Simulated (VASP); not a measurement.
These are SCAN meta-GGA, VASP's PBE PAW potentials (set 64) (plane waves; VASP) values and carry that method's errors.

The input files of a VASP run:

INCAR:
```
SYSTEM = Tb
PREC = Accurate; ENCUT = 520; LREAL = .False.
LASPH = .True.
EDIFF = 1E-6; NELM = 100; ALGO = Normal
LMAXMIX = 6; LMIXTAU = .True.
ISMEAR = 1; SIGMA = 0.1
METAGGA = SCAN
IBRION = 2; NSW = 60; ISIF = 3
EDIFFG = -0.01
LWAVE = .False.; LCHARG = .False.
```

POSCAR:
```
Tb
1.0
  1.8077181932  -3.1310592972   0.0000000000
  1.8077181932   3.1310592972   0.0000000000
  0.0000000000   0.0000000000   5.5181303048
Tb
2
direct
  0.3333330000   0.6666670000   0.2500000000
  0.6666670000   0.3333330000   0.7500000000
```

KPOINTS:
```
Automatic mesh
0
gamma
11 11 6
```

POTCAR, in this order: Tb_3 (PBE.64 set). Program: vasp_std.

Output

OSZICAR:
```
       N       E                     dE             d eps       ncg     rms          rms(c)
DAV:   1    -0.429092313610E+02   -0.42909E+02   -0.92611E+03  1664   0.129E+03
DAV:   2    -0.942602816784E+02   -0.51351E+02   -0.50268E+02  1744   0.268E+02
DAV:   3    -0.964594530622E+02   -0.21992E+01   -0.20229E+01  2261   0.323E+01
DAV:   4    -0.965072956415E+02   -0.47843E-01   -0.47253E-01  1950   0.482E+00
DAV:   5    -0.965088999514E+02   -0.16043E-02   -0.16019E-02  2492   0.674E-01    0.280E+01
DAV:   6    -0.938846981497E+02    0.26242E+01   -0.84210E-01  1684   0.950E+00    0.151E+01
DAV:   7    -0.924660973918E+02    0.14186E+01   -0.55657E-01  1909   0.752E+00    0.125E+00
DAV:   8    -0.935493552726E+02   -0.10833E+01   -0.56815E-01  1789   0.692E+00    0.283E+00
DAV:   9    -0.935816613114E+02   -0.32306E-01   -0.17774E-01  1664   0.606E+00    0.124E+00
DAV:  10    -0.935844156365E+02   -0.27543E-02   -0.68468E-03  1889   0.960E-01    0.110E+00
DAV:  11    -0.935824082445E+02    0.20074E-02   -0.42433E-03  1679   0.957E-01    0.847E-01
DAV:  12    -0.935928044640E+02   -0.10396E-01   -0.13497E-02  1674   0.146E+00    0.186E-01
DAV:  13    -0.935861742046E+02    0.66303E-02   -0.65336E-03  1674   0.120E+00    0.195E-01
DAV:  14    -0.935859235237E+02    0.25068E-03   -0.13461E-04  2139   0.132E-01    0.213E-01
DAV:  15    -0.935891216640E+02   -0.31981E-02   -0.10754E-03  1684   0.422E-01    0.126E-01
DAV:  16    -0.935887305814E+02    0.39108E-03   -0.48801E-03  1664   0.103E+00    0.619E-02
DAV:  17    -0.935894807100E+02   -0.75013E-03   -0.34760E-03  1674   0.884E-01    0.606E-02
DAV:  18    -0.935901589485E+02   -0.67824E-03   -0.90181E-04  1699   0.411E-01    0.165E-01
DAV:  19    -0.935893851218E+02    0.77383E-03   -0.12173E-03  1674   0.517E-01    0.749E-02
DAV:  20    -0.935889886699E+02    0.39645E-03   -0.22583E-03  1674   0.620E-01    0.210E-02
DAV:  21    -0.935889308905E+02    0.57779E-04   -0.40220E-05  1774   0.739E-02    0.191E-02
DAV:  22    -0.935888967877E+02    0.34103E-04   -0.13276E-05  1704   0.521E-02    0.171E-02
DAV:  23    -0.935889314518E+02   -0.34664E-04   -0.11069E-04  1684   0.143E-01    0.197E-02
DAV:  24    -0.935888804741E+02    0.50978E-04   -0.12706E-04  1674   0.161E-01    0.147E-02
DAV:  25    -0.935888748682E+02    0.56059E-05   -0.33760E-06  1779   0.237E-02    0.922E-03
DAV:  26    -0.935888617773E+02    0.13091E-04   -0.18568E-05  1684   0.618E-02    0.941E-03
DAV:  27    -0.935888561343E+02    0.56430E-05   -0.12145E-05  1684   0.500E-02    0.112E-02
DAV:  28    -0.935888499379E+02    0.61964E-05   -0.13573E-06  1456   0.176E-02    0.850E-03
DAV:  29    -0.935888475539E+02    0.23840E-05   -0.34645E-07   882   0.868E-03    0.628E-03
DAV:  30    -0.935888430747E+02    0.44792E-05   -0.37992E-07   867   0.835E-03    0.296E-03
DAV:  31    -0.935888409617E+02    0.21130E-05   -0.18728E-07   862   0.583E-03    0.134E-03
DAV:  32    -0.935888402344E+02    0.72737E-06   -0.12755E-07   862   0.484E-03
   1 F= -.93588840E+02 E0= -.93589785E+02  d E =-.935888E+02
```

### OUTCAR
```
------------------------ aborting loop because EDIFF is reached ----------------------------------------
  FORCE on cell =-STRESS in cart. coord.  units (eV):
  Direction    XX          YY          ZZ          XY          YZ          ZX
  --------------------------------------------------------------------------------------
  Total       -0.0010293     -0.0010293      0.0049144      0.0000000      0.0000000      0.0000000
  in kB       -0.0264009     -0.0264008      0.1260475      0.0000000      0.0000000      0.0000000
  external PRESSURE =       0.0244153 kB  Pullay stress =       0.0000000 kB
  volume of cell :       62.47
      direct lattice vectors                 reciprocal lattice vectors
     1.807718193 -3.131059297  0.000000000     0.276591784 -0.159690364  0.000000000
     1.807718193  3.131059297  0.000000000     0.276591784  0.159690364  0.000000000
     0.000000000  0.000000000  5.518130305     0.000000000  0.000000000  0.181220802
 POSITION                                       TOTAL-FORCE (eV/Angst)
 -----------------------------------------------------------------------------------
      1.80772      1.04369      1.37953         0.000000     -0.000000      0.000000
      1.80772     -1.04369      4.13860        -0.000000      0.000000      0.000000
 -----------------------------------------------------------------------------------
    total drift:                                0.000000      0.000109     -0.000010
  FREE ENERGIE OF THE ION-ELECTRON SYSTEM (eV)
  ---------------------------------------------------
  free  energy   TOTEN  =       -93.5888402344 eV

  energy  without entropy=      -93.5916758665  energy(sigma->0) =      -93.58978545

 reached required accuracy - stopping structural energy minimisation
```
(Selected blocks of OUTCAR.)

File OUTCAR:
```
 val. band max:        3.2735569489   @ k =   0.2727   0.0909   0.0000

 cond. band min:       3.3459756905   @ k =   0.4545  -0.0000   0.0000


 Fermi energy:         3.3116266223

 k-point     1 :       0.0000    0.0000    0.0000
  band No.  band energies     occupation
      1     -20.2022      2.00000
      2     -19.4980      2.00000
      3     -19.4980      2.00000
      4     -19.3465      2.00000
      5     -19.3465      2.00000
      6     -19.2419      2.00000
      7      -2.0206      2.00000
      8       1.0081      2.00000
      9       4.9663     -0.00000
     10       5.1077     -0.00000
     11       5.1077     -0.00000
     12       5.7844      0.00000
     13       5.9532      0.00000

 k-point     2 :       0.0909    0.0000    0.0000
  band No.  band energies     occupation
      1     -20.1798      2.00000
      2     -19.5406      2.00000
      3     -19.5134      2.00000
      4     -19.3921      2.00000
      5     -19.3508      2.00000
      6     -19.2539      2.00000
      7      -1.8099      2.00000
      8       1.2022      2.00000
      9       4.6462     -0.00000
     10       4.6566     -0.00000
     11       5.3067     -0.00000
     12       5.7220      0.00000
     13       6.1009      0.00000

 k-point     3 :       0.1818   -0.0000    0.0000
  band No.  band energies     occupation
      1     -20.1159      2.00000
      2     -19.6552      2.00000
      3     -19.5528      2.00000
      4     -19.5097      2.00000
      5     -19.3639      2.00000
      6     -19.2897      2.00000
      7      -1.2175      2.00000
      8       1.6943      2.00000
      9       3.9330     -0.00000
     10       3.9490     -0.00000
     11       5.2534     -0.00000
     12       5.6940      0.00000
     13       5.7459      0.00000

 k-point     4 :       0.2727   -0.0000    0.0000
  band No.  band energies     occupation
      1     -20.0207      2.00000
      2     -19.8060      2.00000
      3     -19.6544      2.00000
...
```

Tb is a metal: the "val. band max" and "cond. band min" lines are levels on the k-mesh on either side of the Fermi energy, not the edges of a gap. The 4f electrons are frozen in the core of the lanthanide potential and the run is not spin-polarised, so the 4f levels and the magnetism of real Tb are missing.

The crystal is elemental Tb in the hcp structure. It was relaxed first. The start is the result of an earlier pass.
